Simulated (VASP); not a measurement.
Given:

```
CELL_PARAMETERS angstrom
      7.89216     0.00000     0.00000
      0.00000     7.89216     0.00000
      0.00000     0.00000    11.83823
ATOMIC_POSITIONS crystal
  Sr 0.00539 0.00632 0.99908
  Sr 0.00878 0.99646 0.32838
  Sr 0.00118 0.99776 0.65876
  Sr 0.00491 0.50555 0.99403
  Sr 0.01184 0.49974 0.32623
  Sr 0.00126 0.49606 0.66477
  Sr 0.50769 0.00430 0.99355
  Sr 0.51103 0.99514 0.32607
  Sr 0.50689 0.99900 0.66428
  Sr 0.50876 0.50766 0.99188
  Sr 0.50756 0.49444 0.66479
  Ti 0.26528 0.26172 0.15951
  Ti 0.26543 0.24619 0.48809
  Ti 0.25144 0.24870 0.82297
  Ti 0.26552 0.75530 0.15676
  Ti 0.26490 0.73808 0.48788
  Ti 0.25220 0.75025 0.82163
  Ti 0.75756 0.26568 0.15731
  Ti 0.75812 0.24615 0.48683
  Ti 0.75380 0.24938 0.82336
  Ti 0.76210 0.75973 0.15484
  Ti 0.75650 0.73814 0.48709
  Ti 0.75375 0.75111 0.82200
  O  0.23073 0.99268 0.17051
  O  0.99342 0.23123 0.17030
  O  0.24494 0.24733 0.00503
  O  0.23247 0.00650 0.50807
  O  0.99436 0.25824 0.50965
  O  0.23939 0.24290 0.33365
  O  0.24948 0.99952 0.84377
  O  0.99897 0.25273 0.84480
  O  0.24317 0.24992 0.66818
  O  0.22542 0.49629 0.16929
  O  0.99461 0.74122 0.17053
  O  0.24354 0.74797 0.00274
  O  0.23219 0.50140 0.50934
  O  0.99297 0.76522 0.50785
  O  0.23658 0.75465 0.33539
  O  0.24948 0.49979 0.84311
  O  0.99854 0.74853 0.83996
  O  0.24405 0.75162 0.66669
  O  0.74390 0.99544 0.16731
  O  0.49739 0.22332 0.16878
  O  0.74491 0.24679 0.00233
  O  0.74569 0.00663 0.51325
  O  0.49835 0.25168 0.51522
  O  0.75127 0.23897 0.33334
  O  0.74598 0.99997 0.84126
  O  0.49796 0.25306 0.84261
  O  0.74921 0.24919 0.66990
  O  0.75016 0.49864 0.16413
  O  0.49629 0.74895 0.16770
  O  0.74576 0.75049 0.00163
  O  0.74838 0.50290 0.51621
  O  0.49694 0.77318 0.50660
  O  0.75079 0.75882 0.33491
  O  0.74596 0.50019 0.84120
  O  0.49751 0.74819 0.84040
  O  0.74256 0.75135 0.66928
```
Cell charge -2.

Level of theory: PBE GGA, VASP's PBE PAW potentials (set 64) (plane waves; VASP). Run with PREC = Normal, LREAL = Auto, ISYM = 0, NELECT = 376.0, EDIFF = 1E-5, 400 eV cut-off, 1×1×1 Γ-centred mesh, Gaussian smearing of 0.050 eV, potentials Sr_sv Ti O. Starting moments (MAGMOM): 59*0.0339. The cell's moment is fixed (NUPDOWN = 2). This forces an excited triplet, with an electron lifted from the O 2p to the Ti 3d bands: the Sr vacancy at charge -2 has a closed shell and no moment in its ground state. The relaxed cell and the energy gain are those of the triplet.

The cell is charged, with a uniform compensating background. The supercell is sampled at Γ alone, which is coarse: total energies, pressure and levels can be off, energies of defects by several tenths of an eV.

Problem. The ions are relaxed. Give the cell that the relaxation ends in.

Solution. 
```
CELL_PARAMETERS angstrom
      7.89216     0.00000     0.00000
      0.00000     7.89216     0.00000
      0.00000     0.00000    11.83823
ATOMIC_POSITIONS crystal
  Sr 0.00864 0.00465 0.99487
  Sr 0.00553 0.99567 0.32445
  Sr 0.00090 0.00019 0.65338
  Sr 0.00662 0.50432 0.99024
  Sr 0.00733 0.49763 0.32668
  Sr 0.99950 0.49903 0.65897
  Sr 0.50333 0.00839 0.99072
  Sr 0.51525 0.98916 0.32841
  Sr 0.50176 0.00128 0.65851
  Sr 0.50116 0.50532 0.98146
  Sr 0.50368 0.49848 0.65674
  Ti 0.26782 0.26030 0.16084
  Ti 0.26287 0.24494 0.48570
  Ti 0.24949 0.25061 0.82145
  Ti 0.26644 0.75072 0.15814
  Ti 0.26328 0.73682 0.48664
  Ti 0.25112 0.75305 0.82088
  Ti 0.75155 0.26736 0.15903
  Ti 0.75749 0.24363 0.48598
  Ti 0.75331 0.25023 0.82363
  Ti 0.75705 0.75040 0.15544
  Ti 0.75725 0.73859 0.48794
  Ti 0.75234 0.75371 0.82249
  O  0.22825 0.99174 0.16752
  O  0.99138 0.23581 0.16078
  O  0.26404 0.25328 0.00625
  O  0.23823 0.00703 0.50631
  O  0.99318 0.26066 0.50753
  O  0.23096 0.24229 0.33280
  O  0.24855 0.00200 0.84537
  O  0.99948 0.25383 0.85370
  O  0.23560 0.25008 0.66821
  O  0.22828 0.49634 0.17053
  O  0.99498 0.73777 0.17218
  O  0.25418 0.74367 0.00464
  O  0.23310 0.50268 0.50941
  O  0.99409 0.76002 0.51081
  O  0.23501 0.75761 0.33556
  O  0.24989 0.50195 0.84022
  O  0.00013 0.75262 0.84482
  O  0.24775 0.75488 0.66727
  O  0.75019 0.99090 0.16245
  O  0.49817 0.21323 0.17625
  O  0.72723 0.27275 0.00566
  O  0.73759 0.00599 0.51026
  O  0.49506 0.25470 0.51467
  O  0.75956 0.22744 0.33366
  O  0.75195 0.00162 0.85624
  O  0.49849 0.25128 0.83372
  O  0.75793 0.23957 0.67099
  O  0.74876 0.49751 0.18971
  O  0.49944 0.75332 0.17810
  O  0.74383 0.72402 0.00366
  O  0.74518 0.50270 0.51484
  O  0.49589 0.76571 0.50899
  O  0.76000 0.76792 0.33718
  O  0.74911 0.50192 0.83117
  O  0.49939 0.75538 0.84144
  O  0.74668 0.76373 0.66952
```
Cell charge -2. The cell ends with 2.00 μB, on the first 30 sites 0.00 0.00 0.00 0.00 0.00 0.00 0.00 0.00 0.00 0.00 0.00 -0.02 0.00 0.27 -0.03 0.00 0.27 -0.03 0.00 0.26 -0.03 0.00 0.26 0.10 0.11 0.00 0.00 0.00 0.00 0.02 μB.

Problem. How much energy does the relaxation gain?

Solution. The energy (σ→0) changes by -3.9 meV/atom, in 76 ionic steps.

The cell is a supercell with a defect, built from SrTiO3 (cubic perovskite, the ideal cubic form; the compound is cubic at room temperature and distorts at low temperature): vac_Sr, charge -2.
